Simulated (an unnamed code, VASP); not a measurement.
# Cross-check of Ca6SiGe11 (CaGe1.8Si0.2, trigonal rhombohedral tr6) between VASP and the unnamed code, part 2 of 2

Aim: how closely do two programs agree when they are given the same cell, functional and k mesh? The cell is invented: As first built, before any earlier steps moved the atoms or strained the cell (in the runner's words): 2x2x1 conventional cells of the CaGe2 type (36 atoms: 2 Si, 12 Ca, 22 Ge); Ge/Si share their sites, the best of 600 random draws by like-pair counts in two shells; start lattice of CaGe2; atoms moved at random by 0.02 A. It may not be a known or stable phase. Of the first pair: The structure shown is the start of the unnamed-code relaxation below; VASP solves that cell, so the two are compared at the walk's first step.

VASP 6.6.1 and the unnamed code.

So far: The structure; the unnamed code: relaxation, PBEsol.

**3. VASP: single point, PBEsol, start cell, pair 1**

Level of this step: PBEsol; plane waves and PAW (Si, Ca_sv, Ge_d); invented cell (VASP).

The same cell, functional, mesh and smearing now go to VASP, with its own data sets.

Lines of VASP's logs that name or quote its potential files are left out.

The input, INCAR:

```
SYSTEM = Ca6SiGe11
PREC = Accurate
ENCUT = 410
EDIFF = 1E-06
NELM = 120
ISMEAR = 1
SIGMA = 0.15
LREAL = Auto
ALGO = Normal
GGA = PS
NBANDS = 252
LORBIT = 11
LWAVE = .FALSE.
LCHARG = .FALSE.
ISIF = 2
LASPH = .TRUE.
GGA_COMPAT = .FALSE.
KPAR = 4
```

The input, POSCAR:

```
Ca6SiGe11
1.0
    7.9507500000      0.0000000000      0.0000000000
   -3.9753700000      6.8855500000      0.0000000000
    0.0000000000      0.0000000000     15.7428300000
Si Ca Ge
2 12 22
Direct
    0.1684711077      0.3360370631      0.8678490462
    0.3291116090      0.6650158666      0.1330383419
    0.0004093179      0.9992665800      0.9998901087
    0.3344484974      0.1587817967      0.3316493921
    0.1703409743      0.3352237657      0.6671799162
    0.9991843452      0.5026613706      0.9989499982
    0.3304284505      0.6639266290      0.3340314289
    0.1642247626      0.8348933636      0.6659094966
    0.5009191719      0.9985694679      0.0020898403
    0.8322654377      0.1662321819      0.3325895026
    0.6649534014      0.3330452905      0.6668178466
    0.4946694059      0.4977380166      0.0000825773
    0.8311199173      0.6664100907      0.3343490338
    0.6706165144      0.8368539913      0.6673514228
    0.3343596257      0.1617735693      0.1309993184
    0.9964910300      0.9981337729      0.2023778444
    0.1634122937      0.3274538708      0.4675715866
    0.3355548706      0.1667550159      0.5341415743
    0.9957643512      0.9965797939      0.7969469276
    0.9992938490      0.4952836012      0.2022190419
    0.1695946276      0.8330053518      0.4667013491
    0.3350022956      0.6665843687      0.5347386715
    0.0069750938      0.5052755408      0.7968770545
    0.1646021810      0.8286048319      0.8676203707
    0.8368236804      0.1672488037      0.1309230932
    0.5030036286      0.0020768130      0.2022825629
    0.6695479520      0.3341345281      0.4655198589
    0.8356123924      0.1685994583      0.5379782415
    0.4958126987      0.9971607206      0.7972899409
    0.6603519345      0.3302568422      0.8665405140
    0.8363793020      0.6692566316      0.1299385180
    0.4973273406      0.4957338194      0.2003896377
    0.6663486246      0.8321920544      0.4647321987
    0.8371222368      0.6676736063      0.5336715190
    0.4951667320      0.4952109853      0.7981792346
    0.6711662721      0.8361423561      0.8676394270
```

The input, KPOINTS:

```
Automatic mesh
0
Gamma
3 3 2
0 0 0
```

PAW data sets: Si, Ca_sv and Ge_d (PBE family, release 64).

Launch:

```bash
> mpirun -np 4 vasp_std
```

Numbers of over 12 decimals in the logs are rounded to 6 here.

The log of the run:

```text
[banner, memory and clock lines left out]
running    4 mpi-ranks, on    1 nodes
[...]
|                                                                             |
|               ----> ADVICE to this user running VASP <----                  |
|                                                                             |
|     You enforced a specific xc type in the INCAR file but a different       |
|     [... a line on the potential file left out ...]
|     I HOPE YOU KNOW WHAT YOU ARE DOING!                                     |
|                                                                             |

 LDA part: xc-table for (Slater+PW92), standard interpolation
 POSCAR, INCAR and KPOINTS ok, starting setup
[...]
entering main loop
       N       E                     dE             d eps       ncg     rms          rms(c)
DAV:   1     0.783295345476E+04    0.78330E+04   -0.14443E+05  5568   0.344E+03
DAV:   2     0.167208352144E+04   -0.61609E+04   -0.59879E+04  5096   0.962E+02
DAV:   3     0.118085593495E+03   -0.15540E+04   -0.15033E+04  5040   0.311E+02
DAV:   4    -0.144262183427E+03   -0.26235E+03   -0.25092E+03  6440   0.122E+02
[...]
DAV:  15    -0.163328995359E+03   -0.39879E-05   -0.49371E-05  5400   0.439E-02    0.205E-03
DAV:  16    -0.163328996291E+03   -0.93253E-06   -0.13139E-05  4992   0.149E-02    0.132E-03
DAV:  17    -0.163328996266E+03    0.25524E-07   -0.15049E-06  3640   0.138E-02
   1 F= -.16332900E+03 E0= -.16333185E+03  d E =0.856725E-02
```

Parts of OUTCAR (step 3):

```text
  Total       -8.4618629     -8.8780976     -8.3228882     -0.0103323     -0.1265796     -0.0953324
  in kB      -15.7306630    -16.5044463    -15.4723080     -0.0192079     -0.2353123     -0.1772236
  external PRESSURE =     -15.9024724 kB  Pullay stress =       0.0000000 kB

 POSITION                                       TOTAL-FORCE (eV/Angst)
 -----------------------------------------------------------------------------------
      0.00360      2.31380     13.66240        -0.133206     -0.256279     -0.426305
     -0.02700      4.57900      2.09440         0.169926      0.039829      0.386114
     -3.96920      6.88050     15.74110         0.035248      0.070950     -0.091082
      2.02790      1.09330      5.22110        -0.151749      0.158312      0.146295
      0.02170      2.30820     10.50330        -0.030083     -0.005190      0.008967
      5.94600      3.46110     15.72630         0.052034     -0.100151      0.002853
     -0.01220      4.57150      5.25860         0.068927     -0.057806     -0.049346
     -2.01330      5.74870     10.48330         0.110322     -0.015596      0.003933
      0.01300      6.87570      0.03290         0.000781     -0.049706     -0.195177
      5.95630      1.14460      5.23590         0.066850     -0.004723      0.167751
      3.96290      2.29320     10.49760         0.047458      0.034259      0.012326
      1.95430      3.42720      0.00130         0.032577      0.060585     -0.007058
      3.95880      4.58860      5.26360         0.045399     -0.043234     -0.131785
      2.00510      5.76220     10.50600        -0.106389     -0.143051     -0.084098
[...]
-----------------------------------------------------------------------------------
    total drift:                               -0.000785     -0.000010      0.006101

  FREE ENERGIE OF THE ION-ELECTRON SYSTEM (eV)
  ---------------------------------------------------
  free  energy   TOTEN  =      -163.3289962658 eV

  energy  without entropy=     -163.3375635192  energy(sigma->0) =     -163.33185202

[... 3 further parts left out ...]
[key lines of the parts left out:]
E-fermi :   4.6257
```

The k-mesh is coarse for a metal.

The run ends at a pressure of -1.59 GPa, with forces up to 0.68 eV/Å.

**4. Differences**

Known differences besides the potentials themselves: the cutoff is 420 eV in the unnamed code and 410 eV in VASP (PREC = Accurate, projectors in real space); the unnamed code makes its cores anew for this functional, VASP keeps those of its PBE data sets. Total energies have different zeros and are not compared.

Forces on 7 of the 36 atoms, those with the largest forces and the largest differences (eV/Å; atoms numbered as in POSCAR):

```csv
atom,"unnamed code x, y, z","VASP x, y, z"
Si1,"-0.133, -0.257, -0.423","-0.133, -0.256, -0.426"
Si2,"0.170, 0.040, 0.382","0.170, 0.040, 0.386"
Ge19,"0.324, 0.553, 0.219","0.323, 0.554, 0.224"
Ge20,"0.034, 0.399, -0.152","0.036, 0.400, -0.156"
Ge23,"-0.064, -0.580, 0.138","-0.062, -0.580, 0.143"
Ge26,"0.097, -0.488, -0.171","0.096, -0.490, -0.177"
Ge36,"-0.350, -0.276, 0.088","-0.350, -0.276, 0.086"
```

The forces differ by 1.8 meV/Å r.m.s., which is 1.0 % of the r.m.s. force of 0.183 eV/Å (both taken over all components).

**5. The unnamed code: relaxation, PBEsol**

This run makes the geometry at which the two programs are then compared. The cell compared in this pair holds 837.96 Å³, against 861.85 Å³ for the pair before.

The structure compared here is the end of the unnamed-code relaxation.

This is the run of step 2 again, met here at its other cell.

**6. VASP: single point, PBEsol, relaxed cell, pair 2**

The same cell, functional, mesh and smearing now go to VASP, with its own data sets.

Edit INCAR of step 3 so:

```diff
@@ -2,3 +2,3 @@
 PREC = Accurate
-ENCUT = 410
+ENCUT = 500
 EDIFF = 1E-06
```

The input, POSCAR:

```
Ca6SiGe11
1.0
    7.8776000000      0.0000610000     -0.0001060000
   -3.9387420000      6.8216240000     -0.0005380000
   -0.0002110000     -0.0013510000     15.5932820000
Si Ca Ge
2 12 22
Direct
    0.1668300000      0.3329900000      0.8659600000
    0.3330400000      0.6653900000      0.1338800000
    0.0009200000      0.0011800000      0.9993600000
    0.3336300000      0.1659800000      0.3328400000
    0.1666300000      0.3326100000      0.6657900000
    0.0026300000      0.4991700000      0.9999200000
    0.3331700000      0.6656700000      0.3340600000
    0.1662200000      0.8323600000      0.6669800000
    0.4989000000      0.9971600000      0.0004900000
    0.8329800000      0.1659700000      0.3328500000
    0.6667900000      0.3329500000      0.6669900000
    0.4971800000      0.4991700000      0.9999200000
    0.8330600000      0.6654100000      0.3328400000
    0.6668100000      0.8323100000      0.6669900000
    0.3324200000      0.1654000000      0.1309500000
    0.9997000000      0.9987700000      0.2021000000
    0.1662700000      0.3320500000      0.4644000000
    0.3335300000      0.1657900000      0.5354100000
    0.0021800000      0.0036300000      0.7984800000
    0.0039200000      0.5014200000      0.2013000000
    0.1664700000      0.8326400000      0.4644300000
    0.3333900000      0.6660500000      0.5354400000
    0.0016400000      0.4969200000      0.7985400000
    0.1673500000      0.8328300000      0.8689100000
    0.8337100000      0.1655100000      0.1309400000
    0.4977600000      0.9947500000      0.2013600000
    0.6666500000      0.3326400000      0.4642400000
    0.8327800000      0.1656700000      0.5354300000
    0.5000600000      0.9995000000      0.7977500000
    0.6661900000      0.3317400000      0.8695100000
    0.8336100000      0.6665400000      0.1303200000
    0.4981500000      0.5013600000      0.2012800000
    0.6668700000      0.8325500000      0.4644100000
    0.8333200000      0.6658600000      0.5355700000
    0.4959400000      0.4969600000      0.7985500000
    0.6661900000      0.8329000000      0.8688900000
```

KPOINTS is that of step 3.

Launch:

```bash
> mpirun -np 4 vasp_std
```

The log of the run:

```text
[banner, memory and clock lines left out]
running    4 mpi-ranks, on    1 nodes
[...]
[... a notice as in an earlier step ...]

 LDA part: xc-table for (Slater+PW92), standard interpolation
 POSCAR, INCAR and KPOINTS ok, starting setup
[...]
entering main loop
       N       E                     dE             d eps       ncg     rms          rms(c)
DAV:   1     0.858817826152E+04    0.85882E+04   -0.15839E+05  5760   0.386E+03
DAV:   2     0.194464564808E+04   -0.66435E+04   -0.64233E+04  5072   0.112E+03
DAV:   3     0.164912376083E+03   -0.17797E+04   -0.17252E+04  5040   0.346E+02
DAV:   4    -0.139854060681E+03   -0.30477E+03   -0.29035E+03  6452   0.135E+02
[...]
DAV:  14    -0.163616250804E+03   -0.67985E-05   -0.81757E-05  5880   0.531E-02    0.363E-03
DAV:  15    -0.163616251474E+03   -0.66985E-06   -0.14910E-05  4520   0.356E-02    0.210E-03
DAV:  16    -0.163616251316E+03    0.15802E-06   -0.36783E-06  4640   0.216E-02
   1 F= -.16361625E+03 E0= -.16362024E+03  d E =0.119803E-01
```

Parts of OUTCAR (step 6):

```text
  Total       -0.0194046     -0.0023218      0.6440029     -0.0021467      0.0225037      0.0049271
  in kB       -0.0371017     -0.0044392      1.2313379     -0.0041044      0.0430272      0.0094206
  external PRESSURE =       0.3965990 kB  Pullay stress =       0.0000000 kB

 POSITION                                       TOTAL-FORCE (eV/Angst)
 -----------------------------------------------------------------------------------
      0.00248      2.27037     13.50296        -0.001684     -0.006295     -0.017345
      0.00273      4.53888      2.08724        -0.001500      0.006972      0.016825
      0.00239      0.00670     15.58330         0.000059      0.001413     -0.002059
      1.97438      1.13182      5.18994         0.000177      0.000014     -0.000670
      0.00244      2.26805     10.38165        -0.000254     -0.000672      0.006952
     -1.94559      3.40380     15.59177         0.005976     -0.000597     -0.000198
      0.00261      4.54052      5.20870         0.000413      0.000595     -0.007673
     -1.96918      5.67716     10.39994         0.000282     -0.000769      0.002226
      0.00258      6.80228      0.00705         0.000910     -0.002673      0.001363
      5.90810      1.13179      5.19005         0.000270      0.000147     -0.001689
      3.94116      2.27040     10.40031         0.000189      0.000009      0.003422
      1.95027      3.40383     15.59171        -0.004856     -0.000262      0.000033
      3.94156      4.53878      5.18962         0.000050     -0.000179     -0.001843
      1.97447      5.67685     10.40004         0.000185     -0.000017      0.001487
[...]
-----------------------------------------------------------------------------------
    total drift:                               -0.006019      0.009173     -0.003360

  FREE ENERGIE OF THE ION-ELECTRON SYSTEM (eV)
  ---------------------------------------------------
  free  energy   TOTEN  =      -163.6162513162 eV

  energy  without entropy=     -163.6282316296  energy(sigma->0) =     -163.62024475

[... 1 part as in an earlier step ...]

[... 2 further parts left out ...]
[key lines of the parts left out:]
E-fermi :   4.8236
```

The run ends at a pressure of 0.04 GPa, with forces up to 0.019 eV/Å.

**7. Comparison**

What differs besides the data sets and the points named for the pairs above, as far as they apply: the cutoff is 420 eV in the unnamed code and 500 eV in VASP (PREC = Accurate, projectors in real space); the unnamed code's pressure holds a Pulay correction, VASP's none. Total energies have different zeros and are not compared.

Both answers:

```csv
quantity,unnamed code,VASP,difference
pressure (GPa),0.01,0.04,-0.02
```

The largest component of a force difference here is 5 meV/Å.

**8. What came out**

| Quantity | Value |
| --- | --- |
| r.m.s. force difference (single point, PBEsol, start cell, pair 1) | 1.8 meV/Å |
| difference in pressure (single point, PBEsol, relaxed cell, pair 2) | -0.025 GPa |

In words: The r.m.s. force difference is 1.8 meV/Å (single point, PBEsol, start cell, pair 1), within the 12 meV/Å picked in this series as the mark of a large difference. How closely two codes agree says nothing of how well the functional describes the real material.

[Lines on the potential files, build, host, timing and source positions are cut from VASP's logs without a mark.]

[Logs are printed without paths, hosts, clocks, repeated set-up lines and the standing remarks that a program may print on its own settings, such as how far it seeks lower states.]

[Hosts, paths, dates, database ids (printed as entryN), source tags and the programs' standing remarks are cut or masked in the printed files.]

[VASP runs that did not converge can be left out without a line of their own.]
